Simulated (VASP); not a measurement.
Given:

```xyz
2
Lattice="3.8856 0.0000 0.0000 0.0000 3.8856 0.0000 0.0000 0.0000 3.8856" Properties=species:S:1:pos:R:3 pbc="T T T"
Tl     0.0000     0.0000     0.0000
Cl     1.9428     1.9428     1.9428
```

Method: PBE GGA with D4 dispersion, VASP's PBE PAW potentials (set 64) (plane waves; VASP 6.6.1). Run with 520 eV cut-off, 7×7×7 Γ-centred mesh, Gaussian smearing of 0.050 eV, potentials Tl_d Cl.

Question: Give the stress tensor in GPa (positive for a compressed cell).

Answer: 
```
5.47  0.00  0.00
0.00  5.47  0.00
0.00  0.00  5.47
```
The pressure is its mean diagonal, 5.47 GPa.

The compound is TlCl in the CsCl type structure. This cell is one point of a volume scan, at 1.03 of the reference volume.
